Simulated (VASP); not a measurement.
# Ag(110): what the settings do to the work function, part 4 of 5

Wanted: the error that each setting leaves in the work function or ionisation potential of Ag(110).

VASP 6.6.1, plane waves and PAW; the level of theory is named at each step.

So far, highest filled level below the vacuum (eV): step 2 (the base run) 4.22; step 3 (another mesh, mesh points along a 3, k-mesh 3×3×1) 4.17; step 11 (a lower cutoff, ENCUT 210) 4.25.

### Step 12. A lower cutoff, ENCUT 280

Level of this step: PBEsol; plane waves and PAW (Ag) (VASP).

The input, INCAR:

```
SYSTEM = Ag
PREC = Normal
ENCUT = 280
EDIFF = 1E-06
NELM = 120
ISMEAR = 1
SIGMA = 0.1
LREAL = .FALSE.
ALGO = Normal
GGA = PS
NBANDS = 47
LORBIT = 11
LWAVE = .FALSE.
LCHARG = .FALSE.
KPAR = 4
IDIPOL = 3
LDIPOL = .TRUE.
DIPOL = 0.5 0.5 0.5
LVHAR = .TRUE.
LVACPOTAV = .TRUE.
```

The input, POSCAR:

```
Ag
1.0
    4.0900000000      0.0000000000      0.0000000000
    0.0000000000      2.8920667351      0.0000000000
    0.0000000000      0.0000000000     26.6762002052
Ag
7
Direct
    0.0000000000      0.0000000000      0.3373793843
    0.5000000000      0.5000000000      0.3915862562
    0.0000000000      0.0000000000      0.4457931281
    0.5000000000      0.5000000000      0.5000000000
    0.0000000000      0.0000000000      0.5542068719
    0.5000000000      0.5000000000      0.6084137438
    0.0000000000      0.0000000000      0.6626206157
```

The input, KPOINTS:

```
Automatic mesh
0
Gamma
6 9 1
0 0 0
```

PAW data sets: Ag (PBE family, release 64).

The run is started by

```sh
$ mpirun -np 4 vasp_std
```

Output:

```text
[... set-up lines as in an earlier step ...]
 entering main loop
       N       E                     dE             d eps       ncg     rms          rms(c)
DAV:   1     0.345888575894E+03    0.34589E+03   -0.26069E+04  2064   0.865E+02
DAV:   2    -0.117897787531E+02   -0.35768E+03   -0.34014E+03  2172   0.236E+02
DAV:   3    -0.233804513038E+02   -0.11591E+02   -0.11420E+02  2120   0.433E+01
DAV:   4    -0.235314902966E+02   -0.15104E+00   -0.15093E+00  2254   0.504E+00
[...]
DAV:  21    -0.214430540646E+02   -0.20465E-05   -0.56385E-08  1207   0.739E-04    0.179E-04
DAV:  22    -0.214430553681E+02   -0.13036E-05   -0.18991E-08  1235   0.797E-04    0.107E-04
DAV:  23    -0.214430562297E+02   -0.86158E-06   -0.11077E-08  1242   0.339E-04
 [... a notice as in an earlier step ...]

   1 F= -.21443056E+02 E0= -.21442291E+02  d E =-.229538E-02
 [... a notice as in an earlier step ...]
```

Wall time 45 s (4 MPI ranks of AMD EPYC 7571, shared host); peak memory 0.76 GiB; 2.9 min of CPU time.

OUTCAR, selected parts (step 12):

```text
  Total       -3.6853506     -4.3826377     -2.8563600      0.0000000      0.0000000      0.0000000
  in kB      -18.7125858    -22.2531025    -14.5033368      0.0000000      0.0000000      0.0000000
  external PRESSURE =     -18.4896750 kB  Pullay stress =       0.0000000 kB

 POSITION                                       TOTAL-FORCE (eV/Angst)
 -----------------------------------------------------------------------------------
      0.00000      0.00000      9.00000        -0.000000     -0.000000      0.492402
      2.04500      1.44603     10.44603         0.000000     -0.000000     -0.185072
      0.00000      0.00000     11.89207         0.000000     -0.000000     -0.010347
      2.04500      1.44603     13.33810         0.000000     -0.000000      0.000000
      0.00000      0.00000     14.78413         0.000000     -0.000000      0.010347
      2.04500      1.44603     16.23017         0.000000     -0.000000      0.185072
      0.00000      0.00000     17.67620         0.000000      0.000000     -0.492402
 -----------------------------------------------------------------------------------
    total drift:                                0.000000      0.000000      0.000000

  FREE ENERGIE OF THE ION-ELECTRON SYSTEM (eV)
  ---------------------------------------------------
  free  energy   TOTEN  =       -21.4430562297 eV

  energy  without entropy=      -21.4407608463  energy(sigma->0) =      -21.44229110

[... 1 part as in an earlier step ...]

[... 2 further parts left out ...]
[key lines of the parts left out:]
E-fermi :   0.4970
```

Numbers from this step:

| Quantity | Value |
| --- | --- |
| electronic cycles | 23 |
| free energy (TOTEN) | -21.44 eV |
| energy at zero smearing | -21.44 eV |
| Fermi energy | 0.497 eV |
| highest filled level below the vacuum | 4.230 eV |

Against the base run its depth below the vacuum changes by +0.01 eV and the energy by -9.7 meV an atom. The program printed no vacuum level, so the number is read from the planar average a third of the way across the gap.

### Step 13. Another smearing width, SIGMA 0.02

The width trades sharpness at the Fermi level against the mesh needed.

Edit INCAR of step 12 so:

```diff
@@ -2,3 +2,3 @@
 PREC = Normal
-ENCUT = 280
+ENCUT = 350
 EDIFF = 1E-06
@@ -6,3 +6,3 @@
 ISMEAR = 1
-SIGMA = 0.1
+SIGMA = 0.02
 LREAL = .FALSE.
```

POSCAR is that of step 12.

KPOINTS is that of step 12.

The run is started by

```sh
$ mpirun -np 4 vasp_std
```

Output:

```text
[... set-up lines as in an earlier step ...]
 entering main loop
       N       E                     dE             d eps       ncg     rms          rms(c)
DAV:   1     0.401245689078E+03    0.40125E+03   -0.28923E+04  1928   0.103E+03
DAV:   2    -0.864257176157E+01   -0.40989E+03   -0.38713E+03  2143   0.258E+02
DAV:   3    -0.232973905908E+02   -0.14655E+02   -0.14366E+02  2112   0.492E+01
DAV:   4    -0.235115577694E+02   -0.21417E+00   -0.21406E+00  2240   0.613E+00
[...]
DAV:  22    -0.213730332079E+02   -0.20423E-05   -0.39196E-08  1200   0.793E-04    0.121E-04
DAV:  23    -0.213730346241E+02   -0.14162E-05   -0.24080E-08  1228   0.443E-04    0.886E-05
DAV:  24    -0.213730351737E+02   -0.54965E-06   -0.98431E-09  1221   0.440E-04
 [... a notice as in an earlier step ...]

   1 F= -.21373035E+02 E0= -.21372859E+02  d E =-.527672E-03
```

It took 69 s on 4 MPI ranks; peak memory 0.92 GiB.

OUTCAR, selected parts (step 13):

```text
  Total       -4.2919455     -5.2238779     -3.7111089      0.0000000      0.0000000      0.0000000
  in kB      -21.7926072    -26.5245495    -18.8433750      0.0000000      0.0000000      0.0000000
  external PRESSURE =     -22.3868439 kB  Pullay stress =       0.0000000 kB

 POSITION                                       TOTAL-FORCE (eV/Angst)
 -----------------------------------------------------------------------------------
      0.00000      0.00000      9.00000         0.000000      0.000000      0.479038
      2.04500      1.44603     10.44603         0.000000     -0.000000     -0.197850
      0.00000      0.00000     11.89207         0.000000     -0.000000     -0.012575
      2.04500      1.44603     13.33810         0.000000     -0.000000      0.000000
      0.00000      0.00000     14.78413         0.000000     -0.000000      0.012575
      2.04500      1.44603     16.23017         0.000000     -0.000000      0.197850
      0.00000      0.00000     17.67620         0.000000     -0.000000     -0.479038
 -----------------------------------------------------------------------------------
    total drift:                                0.000000      0.000000      0.000000

  FREE ENERGIE OF THE ION-ELECTRON SYSTEM (eV)
  ---------------------------------------------------
  free  energy   TOTEN  =       -21.3730351737 eV

  energy  without entropy=      -21.3725075016  energy(sigma->0) =      -21.37285928

[... 2 parts as in an earlier step ...]

[... 1 further part left out ...]
[key lines of the parts left out:]
E-fermi :   0.4951
```

This step gave:

| Quantity | Value |
| --- | --- |
| electronic cycles | 24 |
| free energy (TOTEN) | -21.37 eV |
| energy at zero smearing | -21.37 eV |
| Fermi energy | 0.4951 eV |
| vacuum levels | 4.724, 4.724 eV |
| work functions of the upper and lower face | 4.229, 4.229 eV |
| highest filled level below the vacuum | 4.229 eV |

Against the base run its depth below the vacuum changes by +0.01 eV and the energy by +0.2 meV an atom.

### Step 14. Another smearing width, SIGMA 0.4

Edit INCAR of step 13 so:

```diff
@@ -6,3 +6,3 @@
 ISMEAR = 1
-SIGMA = 0.02
+SIGMA = 0.4
 LREAL = .FALSE.
```

POSCAR is that of step 13.

KPOINTS is that of step 13.

The run is started by

```sh
$ mpirun -np 4 vasp_std
```

Output:

```text
[... set-up lines as in an earlier step ...]
 entering main loop
       N       E                     dE             d eps       ncg     rms          rms(c)
DAV:   1     0.401232088136E+03    0.40123E+03   -0.28923E+04  1928   0.103E+03
DAV:   2    -0.864344567175E+01   -0.40988E+03   -0.38705E+03  2143   0.258E+02
DAV:   3    -0.232953692465E+02   -0.14652E+02   -0.14364E+02  2112   0.492E+01
DAV:   4    -0.235091618081E+02   -0.21379E+00   -0.21368E+00  2240   0.613E+00
[...]
DAV:  22    -0.213846182063E+02   -0.16704E-05   -0.25492E-08  1214   0.491E-04    0.101E-04
DAV:  23    -0.213846192197E+02   -0.10135E-05   -0.17059E-08  1235   0.338E-04    0.632E-05
DAV:  24    -0.213846194985E+02   -0.27872E-06   -0.45006E-09  1177   0.181E-04
 [... a notice as in an earlier step ...]

   1 F= -.21384619E+02 E0= -.21379269E+02  d E =-.160501E-01
```

Elapsed: 69 s, on 4 MPI ranks; peak memory 0.91 GiB.

Parts of OUTCAR (step 14):

```text
  Total       -4.7108402     -5.1345971     -3.5523712     -0.0000000      0.0000000      0.0000000
  in kB      -23.9195699    -26.0712208    -18.0373753     -0.0000000      0.0000000      0.0000000
  external PRESSURE =     -22.6760553 kB  Pullay stress =       0.0000000 kB

 POSITION                                       TOTAL-FORCE (eV/Angst)
 -----------------------------------------------------------------------------------
      0.00000      0.00000      9.00000         0.000000     -0.000000      0.481831
      2.04500      1.44603     10.44603         0.000000     -0.000000     -0.215217
      0.00000      0.00000     11.89207         0.000000     -0.000000     -0.041081
      2.04500      1.44603     13.33810         0.000000     -0.000000     -0.000000
      0.00000      0.00000     14.78413         0.000000     -0.000000      0.041081
      2.04500      1.44603     16.23017         0.000000     -0.000000      0.215217
      0.00000      0.00000     17.67620         0.000000      0.000000     -0.481831
 -----------------------------------------------------------------------------------
    total drift:                               -0.000000      0.000000      0.000000

  FREE ENERGIE OF THE ION-ELECTRON SYSTEM (eV)
  ---------------------------------------------------
  free  energy   TOTEN  =       -21.3846194985 eV

  energy  without entropy=      -21.3685693577  energy(sigma->0) =      -21.37926945

[... 2 parts as in an earlier step ...]

[... 1 further part left out ...]
[key lines of the parts left out:]
E-fermi :   0.5075
```

This step gave:

```yaml
free_energy_toten: -21.38 eV
energy_at_zero_smearing: -21.38 eV
fermi_energy: 0.5075 eV
vacuum_levels: 4.726, 4.726 eV
work_functions_of_the_upper_and_lower_face: 4.218, 4.218 eV
highest_filled_level_below_the_vacuum: 4.218 eV
```

Against the base run its depth below the vacuum changes by -0.01 eV and the energy by -0.7 meV an atom.

### Step 15. Another level, functional LDA, disp none

This step: LDA; plane waves and PAW (Ag) (VASP 6.6.1).

Beside the numerical settings stands the choice of exchange and correlation.

Edit INCAR of step 14 so:

```diff
@@ -6,6 +6,6 @@
 ISMEAR = 1
-SIGMA = 0.4
+SIGMA = 0.1
 LREAL = .FALSE.
 ALGO = Normal
-GGA = PS
+GGA = CA
 NBANDS = 47
```

POSCAR is that of step 14.

KPOINTS is that of step 14.

The run is started by

```sh
$ mpirun -np 4 vasp_std
```

Output:

```text
[banner, memory and clock lines left out]
running    4 mpi-ranks, on    1 nodes
 distrk:  each k-point on    1 cores,    4 groups
 distr:  one band on    1 cores,    1 groups

 POSCAR found type information on POSCAR Ag
 POSCAR found :  1 types and       7 ions
 [... a notice as in an earlier step ...]

 LDA part: xc-table for (Slater(with rela. corr.)+CA(PZ))
 , standard interpolation
 POSCAR, INCAR and KPOINTS ok, starting setup
 FFT: planning ... GRIDC
 FFT: planning ... GRID_SOFT
 FFT: planning ... GRID
 WAVECAR not read
 entering main loop
       N       E                     dE             d eps       ncg     rms          rms(c)
DAV:   1     0.400644945475E+03    0.40064E+03   -0.28855E+04  1912   0.103E+03
DAV:   2    -0.121575772892E+02   -0.41280E+03   -0.38961E+03  2143   0.259E+02
DAV:   3    -0.270957288985E+02   -0.14938E+02   -0.14577E+02  2112   0.496E+01
DAV:   4    -0.273269052473E+02   -0.23118E+00   -0.23100E+00  2255   0.632E+00
DAV:   5    -0.273311129156E+02   -0.42077E-02   -0.42072E-02  2211   0.829E-01    0.137E+01
DAV:   6    -0.246154886117E+02    0.27156E+01   -0.10690E+01  1957   0.200E+01    0.747E+00
DAV:   7    -0.245386134904E+02    0.76875E-01   -0.19859E-01  2015   0.307E+00    0.403E+00
DAV:   8    -0.245122459864E+02    0.26368E-01   -0.54331E-02  2007   0.354E+00    0.647E-01
DAV:   9    -0.245086302911E+02    0.36157E-02   -0.10995E-02  2081   0.163E+00    0.184E-01
DAV:  10    -0.245085793183E+02    0.50973E-04   -0.26762E-03  2057   0.549E-01    0.468E-02
DAV:  11    -0.245086154641E+02   -0.36146E-04   -0.31785E-04  2038   0.197E-01    0.326E-02
DAV:  12    -0.245087626192E+02   -0.14716E-03   -0.12585E-04  1990   0.980E-02    0.199E-02
DAV:  13    -0.245088713696E+02   -0.10875E-03   -0.47003E-05  1993   0.830E-02    0.118E-02
DAV:  14    -0.245091142226E+02   -0.24285E-03   -0.83803E-05  1936   0.556E-02    0.794E-03
DAV:  15    -0.245092199509E+02   -0.10573E-03   -0.13457E-05  1972   0.325E-02    0.528E-03
DAV:  16    -0.245092939116E+02   -0.73961E-04   -0.41616E-06  1398   0.780E-03    0.192E-03
DAV:  17    -0.245093287109E+02   -0.34799E-04   -0.11835E-06  1316   0.324E-03    0.193E-03
DAV:  18    -0.245093572540E+02   -0.28543E-04   -0.23444E-06  1290   0.608E-03    0.117E-03
DAV:  19    -0.245093613003E+02   -0.40462E-05   -0.29478E-07  1316   0.331E-03    0.356E-04
DAV:  20    -0.245093643150E+02   -0.30147E-05   -0.18186E-07  1246   0.277E-03    0.282E-04
DAV:  21    -0.245093667272E+02   -0.24123E-05   -0.69576E-08  1221   0.107E-03    0.209E-04
DAV:  22    -0.245093680036E+02   -0.12764E-05   -0.19051E-08  1228   0.474E-04    0.117E-04
DAV:  23    -0.245093690563E+02   -0.10527E-05   -0.19190E-08  1214   0.468E-04    0.568E-05
DAV:  24    -0.245093692560E+02   -0.19978E-06   -0.27296E-09  1143   0.145E-04
 [... a notice as in an earlier step ...]

   1 F= -.24509369E+02 E0= -.24508578E+02  d E =-.237253E-02
```

Run time: 65 s. Hardware: 4 MPI ranks; peak memory 0.85 GiB.

OUTCAR, selected parts (step 15):

```text
   NELECT =      77.0000    total number of electrons

 E-fermi :   0.2384

 k-point     1 :       0.0000    0.0000    0.0000
  band No.  band energies     occupation
    ...
     35      -2.6875      2.00000
     36      -2.5911      2.00000
     37      -2.5060      2.00000
     38      -2.4751      2.00000
     39      -1.1226      2.00000
     40       0.6675     -0.00000
     41       2.4324      0.00000
     42       2.6147      0.00000
     43       4.0698      0.00000
     44       4.2862      0.00000
    ...

  Total       -7.3039635     -8.4317630     -6.2388427     -0.0000000      0.0000000      0.0000000
  in kB      -37.0863072    -42.8127761    -31.6780931     -0.0000000      0.0000000      0.0000000
  external PRESSURE =     -37.1923922 kB  Pullay stress =       0.0000000 kB

 POSITION                                       TOTAL-FORCE (eV/Angst)
 -----------------------------------------------------------------------------------
      0.00000      0.00000      9.00000        -0.000000     -0.000000      0.754737
      2.04500      1.44603     10.44603        -0.000000     -0.000000     -0.154632
      0.00000      0.00000     11.89207         0.000000     -0.000000     -0.013817
      2.04500      1.44603     13.33810        -0.000000     -0.000000      0.000000
      0.00000      0.00000     14.78413         0.000000     -0.000000      0.013817
      2.04500      1.44603     16.23017        -0.000000     -0.000000      0.154632
      0.00000      0.00000     17.67620        -0.000000      0.000000     -0.754737
 -----------------------------------------------------------------------------------
    total drift:                               -0.000000      0.000000      0.000000

  FREE ENERGIE OF THE ION-ELECTRON SYSTEM (eV)
  ---------------------------------------------------
  free  energy   TOTEN  =       -24.5093692560 eV

  energy  without entropy=      -24.5069967306  energy(sigma->0) =      -24.50857841

 vacuum level on the upper side and lower side of the slab         4.764         4.764

[... 9 parts as in an earlier step ...]

[... 9 further parts left out ...]
```

The PAW data sets were made with PBE, though LDA sets exist; this is a small mismatch.

Numbers from this step:

```
free energy (TOTEN)                        : -24.51 eV
energy at zero smearing                    : -24.51 eV
Fermi energy                               : 0.2384 eV
vacuum levels                              : 4.764, 4.764 eV
work functions of the upper and lower face : 4.526, 4.526 eV
highest filled level below the vacuum      : 4.526 eV
```

Force by atom:

| atom | x (eV/Å) | y (eV/Å) | z (eV/Å) | size |
| --- | --- | --- | --- | --- |
| Ag1 | 0.000 | 0.000 | 0.755 | 0.755 |
| Ag2 | 0.000 | 0.000 | -0.155 | 0.155 |
| Ag3 | 0.000 | 0.000 | -0.014 | 0.014 |
| Ag4 | 0.000 | 0.000 | 0.000 | 0.000 |
| Ag5 | 0.000 | 0.000 | 0.014 | 0.014 |
| Ag6 | 0.000 | 0.000 | 0.155 | 0.155 |
| Ag7 | 0.000 | 0.000 | -0.755 | 0.755 |

Against the base run its depth below the vacuum changes by +0.30 eV.

### Step 16. Another level, functional PBE, disp none

This step: PBE; plane waves and PAW (Ag) (VASP 6.6.1).

Edit INCAR of step 15 so:

```diff
@@ -9,3 +9,3 @@
 ALGO = Normal
-GGA = CA
+GGA = PE
 NBANDS = 47
```

POSCAR is that of step 15.

KPOINTS is that of step 15.

The run is started by

```sh
$ mpirun -np 4 vasp_std
```

Output:

```text
[banner, memory and clock lines left out]
running    4 mpi-ranks, on    1 nodes
[...]
LDA part: xc-table for (Slater+PW92), standard interpolation
 POSCAR, INCAR and KPOINTS ok, starting setup
[...]
entering main loop
       N       E                     dE             d eps       ncg     rms          rms(c)
DAV:   1     0.403818009507E+03    0.40382E+03   -0.28969E+04  1928   0.103E+03
DAV:   2    -0.433427996401E+01   -0.40815E+03   -0.38501E+03  2135   0.258E+02
DAV:   3    -0.190493857694E+02   -0.14715E+02   -0.14425E+02  2120   0.490E+01
DAV:   4    -0.192536331851E+02   -0.20425E+00   -0.20413E+00  2232   0.599E+00
[...]
DAV:  21    -0.177074071541E+02   -0.19655E-05   -0.46665E-08  1193   0.575E-04    0.161E-04
DAV:  22    -0.177074085892E+02   -0.14351E-05   -0.21655E-08  1200   0.445E-04    0.756E-05
DAV:  23    -0.177074092871E+02   -0.69792E-06   -0.11997E-08  1242   0.332E-04
 [... a notice as in an earlier step ...]

   1 F= -.17707409E+02 E0= -.17706901E+02  d E =-.152631E-02
```

Run time: 65 s. Hardware: 4 MPI ranks; peak memory 0.91 GiB; 4.2 min of CPU time.

Parts of OUTCAR (step 16):

```text
  Total        0.6081659      0.0437484      0.6181165      0.0000000      0.0000000      0.0000000
  in kB        3.0879985      0.2221353      3.1385232      0.0000000      0.0000000      0.0000000
  external PRESSURE =       2.1495523 kB  Pullay stress =       0.0000000 kB

 POSITION                                       TOTAL-FORCE (eV/Angst)
 -----------------------------------------------------------------------------------
      0.00000      0.00000      9.00000        -0.000000      0.000000      0.058046
      2.04500      1.44603     10.44603         0.000000      0.000000     -0.319142
      0.00000      0.00000     11.89207         0.000000      0.000000     -0.012635
      2.04500      1.44603     13.33810         0.000000      0.000000      0.000000
      0.00000      0.00000     14.78413         0.000000      0.000000      0.012635
      2.04500      1.44603     16.23017         0.000000      0.000000      0.319142
      0.00000      0.00000     17.67620        -0.000000      0.000000     -0.058046
 -----------------------------------------------------------------------------------
    total drift:                                0.000000      0.000000      0.000000

  FREE ENERGIE OF THE ION-ELECTRON SYSTEM (eV)
  ---------------------------------------------------
  free  energy   TOTEN  =       -17.7074092871 eV

  energy  without entropy=      -17.7058829815  energy(sigma->0) =      -17.70690052

[... 2 parts as in an earlier step ...]

[... 1 further part left out ...]
[key lines of the parts left out:]
E-fermi :   0.6619
```

Against the base run its depth below the vacuum changes by -0.12 eV.

(Part 4 of 5 ends here.)

[Lines on the potential files, build, host, timing and source positions are cut from VASP's logs without a mark.]

[Logs are printed without paths, hosts, clocks, repeated set-up lines and the standing remarks that a program may print on its own settings, such as how far it seeks lower states.]

[Hosts, paths, dates, database ids (printed as entryN), source tags and the programs' standing remarks are cut or masked in the printed files.]

[Runs that stopped without an error message from VASP are left out.]

[In band tables of VASP the shares of atoms and orbitals are scaled to a sum of 1 inside the atoms' spheres.]
